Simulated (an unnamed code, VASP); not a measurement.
# Cross-check of AlAg2 (Ag-Al-Ag stack, (100) layers) between VASP and the unnamed code, part 2 of 2

Aim: how closely do two programs agree when they are given the same cell, functional and k mesh? The cell is taken from a series of runs on this material, whose earlier steps may have relaxed, scaled, displaced or heated it; both programs get it as it stands.

VASP 6.6.1 and the unnamed code.

So far: The structure; VASP: zone-centre phonons, PBEsol.

## Step 3: unnamed code: zone-centre phonons, PBEsol

Level of this step: the unnamed code beside VASP: Kohn-Sham DFT, plane waves, PBEsol (unnamed code).

The unnamed code runs on its PAW soft_1 files.

The same cell, functional, mesh and smearing now go to the unnamed code, which takes its cutoff from its data sets.

input.yaml reads:

```yaml
crystal:
  lattice:
    - [2.8541696863, 0.0, 0.0]
    - [0.0, 2.8541696863, 0.0]
    - [0.0, 0.0, 31.9000003]
  atoms:
    - { symbol: Ag, position: [0.0, 0.0, 0.1796330384] }
    - { symbol: Al, position: [0.5, 0.5, 0.2358934147] }
    - { symbol: Ag, position: [0.0, 0.0, 0.292153791] }
  periodic: [true, true, false]
kpoints:
  mp_grid: { grid: [6, 6, 1] }
hamiltonian:
  xc: pbesol
  pseudopotentials: { kind: paw, paw: { folder: soft_1 }, xc_functional: pbe }
scf:
  occupations: { method: methfessel_paxton, width: 0.2 }
output:
  eigenvalues: true
phonons:
  method: dfpt
  qmesh: [2, 2, 1]
  temperatures: { t_max: 1000, t_step: 50 }
  qpath:
    path: [[0.0, 0.0, 0.0], [0.0, 0.5, 0.0], [0.5, 0.5, 0.0], [0.0, 0.0, 0.0]]
    npoints: 10
```

Launch:

```console
$ dft run input.yaml --threads 4 --pin off --max-ram 12288MiB --backend cpu --events-out ev --progress --plain --runs-dir out
```

Numbers of over 12 decimals in the logs are rounded to 6 here.

Output:

```text
Warning: crystal.symmetry: narrowed to the stabiliser of the run's FFT grids — unitary ops 16 → 8. A phonons.method: dfpt run fills in the rows of the dynamical matrix that it does not solve by its symmetry operations, which is exact only for operations that map its FFT grids onto themselves: filled in by any other, the frequencies could depend on the order in which like atoms are typed, or, by more than the grids' own error, on where the crystal sits among the grids' points. Excluded: 8 operations. The run can therefore solve more perturbations, solve them on more k-points, or both, and cost more. [rest of the remark cut]
Engine: dft, aarch64-unknown-linux-gnu
Pseudopotentials: kind: paw
Pseudopotential: Ag, paw, valence charge 19, recommended cutoff 420 eV (normal), soft_1/Ag.paw
Pseudopotential: Al, paw, valence charge 3, recommended cutoff 420 eV (normal), soft_1/Al.paw
Functional definition: PBEsol
  exchange = pbesol_x
  correlation = pbesol_c
Crystal: 3 atoms, lattice volume = 259.866 Å³
Basis set: ecut = 420 eV, 5087 PW (Γ), exchange–correlation on 40×40×432 points (8 copies of the dense FFT grid, shifted against one another)
Bands: 25, of which v1, the nominal top of the filled ones, is band 21 counted from 1 (20 counted from 0)
Symmetry: 16 space group operations
k-points: 10 of 36 (irreducible under 8 space group operations)
Non-local potential: Ag, projectors of the file, l = 0: 3, l = 1: 2, l = 2: 2, l = 3: 1
Non-local potential: Al, projectors of the file, l = 0: 2, l = 1: 2, l = 2: 1
PAW form: soft (Blöchl's): semilocal exchange-correlation on the pseudo side does not see the compensation charge
PAW frozen core: Ag, regenerated for the run's functional, and the local potential with it (the file was generated under x = pbe(κ = 0.804, μ = 0.219515), c = pbe(β = 0.066725))
PAW frozen core: Al, regenerated for the run's functional, and the local potential with it (the file was generated under x = pbe(κ = 0.804, μ = 0.219515), c = pbe(β = 0.066725))
PAW one-centre angular grid: Ag, 590 points (default); XC on 64 Gauss nodes
PAW one-centre angular grid: Al, 110 points (default); XC on 64 Gauss nodes
Initial density: superposition of atomic densities (neutral atoms: chi_scale 0, normalization atom)
Initial wavefunctions: pseudopotential atomic-orbital guess
Functional: x = pbesol(κ = 0.804, μ = 0.123457), c = pbesol(β = 0.046)
SCF iter   1: F=—  HF=-15569.925578 eV  |F-HF|=—  |Δ(HF+E_count)|=         —  Δρ=4.12e-2  dr2=7.68e0  ethr=3.10e-3  ⟨swp⟩=13.0  Hψ=1890  notcnv=0
preconditioner: auto → LDOS  [metal: Δε(μ)=0.123 eV  Ē_g=7.693 eV  σ=0.200 eV  W_gap=0.45  n_scr=20 (ndim 8)  ℏωp=11.5 eV  f_vac=0.758  D(μ)=1.98/eV (n_scr^D=10)  β→1.0]
SCF iter   2: F=—  HF=-15568.976090 eV  |F-HF|=—  |Δ(HF+E_count)|=   9.49e-1  S|Δr|=    0.00e0  Δρ=3.34e-2  dr2=2.05e0  ethr=3.10e-3  ⟨swp⟩=4.0  Hψ=763  notcnv=0  defer=2
SCF iter   3: F=—  HF=-15568.386800 eV  |F-HF|=—  |Δ(HF+E_count)|=   5.89e-1  S|Δr|=    0.00e0  Δρ=5.62e-3  dr2=2.79e-1  ethr=3.10e-3  ⟨swp⟩=3.0  Hψ=697  notcnv=0  defer=2
SCF iter   4: F=—  HF=-15568.344693 eV  |F-HF|=—  |Δ(HF+E_count)|=   4.21e-2  S|Δr|=    0.00e0  Δρ=2.55e-3  dr2=3.29e-2  ethr=6.81e-4  ⟨swp⟩=2.7  Hψ=594  notcnv=0  defer=3
SCF iter   5: F=—  HF=-15568.339758 eV  |F-HF|=—  |Δ(HF+E_count)|=   4.94e-3  S|Δr|=    0.00e0  Δρ=5.56e-4  dr2=5.14e-4  ethr=8.02e-5  ⟨swp⟩=2.9  Hψ=487  notcnv=0  defer=3
SCF iter   6: F=—  HF=-15568.340268 eV  |F-HF|=—  |Δ(HF+E_count)|=   5.10e-4  S|Δr|=    0.00e0  Δρ=1.59e-4  dr2=4.97e-5  ethr=1.25e-6  ⟨swp⟩=3.3  Hψ=604  notcnv=0  defer=3
SCF iter   7: F=—  HF=-15568.340292 eV  |F-HF|=—  |Δ(HF+E_count)|=   2.42e-5  S|Δr|=    0.00e0  Δρ=3.86e-5  dr2=3.57e-6  ethr=1.21e-7  ⟨swp⟩=2.6  Hψ=408  notcnv=0  defer=3
SCF iter   8: F=—  HF=-15568.340292 eV  |F-HF|=—  |Δ(HF+E_count)|=   6.09e-7  S|Δr|=    0.00e0  Δρ=6.47e-6  dr2=6.35e-8  ethr=8.70e-9  ⟨swp⟩=3.5  Hψ=589  notcnv=0  defer=3
SCF iter   9: F=—  HF=-15568.340292 eV  |F-HF|=—  |Δ(HF+E_count)|=   1.04e-7  S|Δr|=    0.00e0  Δρ=1.03e-6  dr2=4.97e-9  ethr=1.55e-10  ⟨swp⟩=4.2  Hψ=658  notcnv=0  defer=3
SCF iter  10: F=—  HF=-15568.340292 eV  |F-HF|=—  |Δ(HF+E_count)|=   6.17e-9  S|Δr|=    0.00e0  Δρ=3.68e-7  dr2=2.84e-10  ethr=1.21e-11  ⟨swp⟩=2.7  Hψ=442  notcnv=0  defer=3
SCF iter  11: F=-15568.340292 eV  HF=-15568.340292 eV  |F-HF|=2.18e-10  |Δ(HF+E_count)|=   3.34e-9  S|Δr|=    0.00e0  Δρ=5.81e-8  dr2=7.03e-12  ethr=1.00e-12  ⟨swp⟩=14.8  Hψ=2310  notcnv=0
SCF 1 converged in 11 iterations: F = -15568.340292 eV  dr2 = 7.03e-12
  greatest PAW one-centre occupation: 1.001 electrons in one spin orbital (limit 2), on the Ag atom at site 2 (counted from 0), in its partial waves of l = 0
phonons: the bands overlap, so this run is a metal and interpolates without the dipole-dipole term. If the crystal is really an insulator or semiconductor, its LO-TO splitting is missing
NSCF: frozen V_eff on 10 k-points
WARN: eigensolver did not converge (k=2): 1 band(s) unlocked after 2 eigensolves, warm-restarted (20 sweeps on the last) at ethr=1.81e-12 eV (storage-precision floor; scheduled 1.00e-12 eV) (lowest unlocked band 24, counted from 0; max residual 7.70e-5 eV among the unlocked bands, 7.70e-5 eV over every band; other slots of this pass that fall short are told together in one closing line; warning suppressed until the next SCF loop or pass starts)
WARN: eigensolver did not converge in 3 slots of this pass, the one above among them; of largest residual over every band (k=2): 1 band(s) unlocked (lowest unlocked band 24, counted from 0; max residual 7.70e-5 eV among the unlocked bands, 7.70e-5 eV over every band); of lowest unlocked band (k=2): band 24
NSCF: frozen V_eff on 16 k-points
DFPT response loops at q = (0, 0, 0) (fractional): preconditioner auto → none (partly filled bands, converged f_vac=0.759); β = 0.50; Broyden in place of MSR1
NSCF: frozen V_eff on 32 k-points
DFPT response loops at q = (0, -0.5, 0) (fractional): mixed as the last ones told, above
NSCF: frozen V_eff on 32 k-points
DFPT response loops at q = (-0.5, -0.5, 0) (fractional): mixed as the last ones told, above
SCF converged after 11 iterations
Stability not checked: this state was not tested for a lower state beside it, because cold or Methfessel-Paxton smearing, or corrected tetrahedra, fill the levels in a way that the test cannot read (fill_not_monotonic; see scf.lower_state_search)
Free energy (F): -15568.340292 eV
Harris-Foulkes:  -15568.340292 eV  (|F-HF|=2.18e-10)
Internal energy: -15568.341132 eV  (E = F + TS)
E sigma→0 (E₀):  -15568.340502 eV
Entropy (-TS):   0.000840 eV (0.280 meV/atom)
Fermi energy:    -4.740701 eV
Step filling:    the computed levels leave a gap of 0.0000 eV = 0.0 smearing widths at the electron count; against every level under it full and every level over it empty, smearing changes F+E_penalty+E_count by +0.226 meV and its σ→0 estimate by +0.016 meV
--- Per-component energies (eV) ---
  E_band       = -1353.002876
  E_kinetic    = 956.985086
  E_local      = -116193.151925  (includes V_loc(G=0)·N_el)
  E_nonlocal   = 78.150113
  E_hartree    = 57618.433971
  E_xc         = -353.024885
  E_vxc        = -430.425795  (∫ρ·V_xc dr)
  E_paw        = -8231.217273  (= ΣΔE_a)
  E_vpaw       = -1001.429050  (= ΣTr[D̂ρ^β])
  E_aug_tail   = 0.000705  (compensation charges beyond the density's cutoff)
  E_ewald      = 50554.818458
  E_core_change = 0.664619  (= ΣΔE_core)
  E_smearing   = 0.000840  (= −TS)
  E_closure    = 0.000000  (closes the sum)
  Σ components = -15568.340292   (vs F -15568.340292, Δ=0.00e0)
--- Band table (eV; the first three rows and the last of 10) ---
  k-point 0: bands = [... 17 lower, -8.9022, -8.5418, -8.5312, -6.1503, -3.9038, -0.3246 (-0.3335°), -0.0519, 0.6859]
  k-point 1: bands = [... 17 lower, -8.7581, -8.7452, -8.7002, -5.5486, -3.1327, -0.8545 (-0.8545°), 0.1521, 0.4734]
  k-point 2: bands = [... 17 lower, -9.0322, -8.9212, -7.7847, -4.9392, -3.4600, -1.3046, -0.5191, 1.4734]
  k-point 9: bands = [... 17 lower, -7.8636, -4.7569, -4.7569, -2.7586, -2.6946, -1.3347, -1.3347, 1.2932]
  ° read free of the cell's end (the report's vacuum.weakly_bound_levels)
--- Phonons (Γ-DFPT): 6 representative perturbations + reference (Σ response iterations 22) ---
  ASR residual: 1.177e-4 → 0.000e0 eV/Å²; symmetrization residual: 5.421e-6 eV/Å²
  The last average, over the group as it would stand without the narrowing to the FFT grids, took up to 8.262e-8 eV/Å² of the zone centre's force constants
  ASR residual per site (eV/Å²): 1.16e-4 2.51e-6 1.18e-4
  Γ frequencies (cm⁻¹): 0.00 0.00 0.00 65.17 65.17 98.30 197.95 197.95 272.97
--- Phonons (arbitrary-q DFPT): 3 irreducible q on the 2×2×1 mesh ---
  q = [0.0000, 0.0000, 0.0000] (star 1, of the zone-centre solve; hermiticity 1.65e-6, symmetrization 7.34e-12, taken by the last average 1.26e-8): -0.00 -0.00 -0.00 65.17 65.17 98.30 197.95 197.95 272.97
  q = [0.0000, -0.5000, 0.0000] (star 2, 9 solved perturbations on 16 of 36 k-point pairs; hermiticity 2.42e-7, symmetrization 2.20e-8, taken by the last average 6.51e-7): 64.49 66.43 72.94 85.04 104.79 144.35 189.45 242.06 342.22
  q = [-0.5000, -0.5000, 0.0000] (star 1, 6 solved perturbations in 78 linear systems a pass and spin channel, the states on 16 of 36 k-point pairs; hermiticity 1.02e-7, symmetrization 2.40e-9, taken by the last average 4.23e-8): 80.25 98.20 132.59 132.59 143.06 143.06 198.81 318.39 318.39
  sum rule: each row above includes the acoustic sum rule's correction from the zone centre's row sums; it moved no ω² by more than (0.54 cm⁻¹)²
  mesh force constants: q→R imaginary residual 1.38e-17; ASR residual 1.177e-4 → 0.000e0 eV/Å²; symmetrization residual 2.220e-15 eV/Å²
  interpolated dispersion: 31 rows × 9 modes
  density of states and harmonic sums: on the 22×22×1 q-mesh, interpolated from the force constants of a 2×2×1 supercell (no non-analytic term)
  largest difference from the sums on the solved wave vectors: F 1.31e-1 eV, S 1.82e-4 and C_V 5.06e-5 eV/K
  zero-point energy: 0.081066 eV/cell   skipped modes (ω ≤ 0): 16, of them read as no rigid motion or as one in doubt: 13 (1.570e-1 modes/cell left out, lowest -22.15 cm⁻¹)   left out of the sums: 1.81e-2 of the cell's modes: C_V's classical limit lies that fraction below 3 k_B per atom; for a crystal, a wire or a layer, F and S can be off by more, and a phonons.interpolated_qmesh denser along its periods is the remedy for the sampling
```

It took 63 s on 4 threads of Arm Neoverse V1, shared host; peak memory 0.81 GiB.

## Step 4: Side by side

Known differences besides the potentials themselves: the unnamed code cuts the interaction across the vacuum, VASP repeats the sheet without a dipole correction; VASP's run holds the zone centre alone; the data sets hold 41 valence electrons in the unnamed code (on its PAW soft_1 files) and 25 in VASP; the cutoff is 420 eV in the unnamed code and 500 eV in VASP; the unnamed code makes its cores anew for this functional, VASP keeps those of its PBE data sets. Total energies have different zeros and are not compared.

Both answers:

| quantity | unnamed code | VASP | difference |
| --- | --- | --- | --- |
| optical mode 1 to 2 (cm⁻¹) | 65.2 | 64.5 | +1.02 % |
| optical mode 3 (cm⁻¹) | 98.3 | 97.8 | +0.51 % |
| optical mode 4 to 5 (cm⁻¹) | 197.9 | 198.4 | -0.22 % |
| optical mode 6 (cm⁻¹) | 273.0 | 272.4 | +0.22 % |

Modes are paired by rising frequency, not by their patterns, so a pair may set unlike modes beside each other; they are those without the splitting of longitudinal modes. Where the cell holds vacuum, a pressure given here is an average over it and none of the material.

## Step 5: Summary of results

```
r.m.s. difference of the optical zone-centre modes, each program's sorted by frequency (zone-centre phonons, PBEsol) : 0.56 cm⁻¹
difference in optical mode 1 to 2 (zone-centre phonons, PBEsol)                                                      : +1.0 %
```

In words: The r.m.s. difference of the optical zone-centre modes, each program's sorted by frequency is 0.56 cm⁻¹ (zone-centre phonons, PBEsol). The data sets hold unlike numbers of valence electrons (41 in the unnamed code and 25 in VASP), so part of the differences may come from the potentials. Among the rows given in per cent, the largest difference of the zone-centre phonons, PBEsol pair is in optical mode 1 to 2, +1.0 %. How closely two codes agree says nothing of how well the functional describes the real material.

[Lines on the potential files, build, host, timing and source positions are cut from VASP's logs without a mark.]

[Logs are printed without paths, hosts, clocks, repeated set-up lines and the standing remarks that a program may print on its own settings, such as how far it seeks lower states.]

[Hosts, paths, dates, database ids (printed as entryN), source tags and the programs' standing remarks are cut or masked in the printed files.]

[VASP runs that did not converge can be left out without a line of their own.]
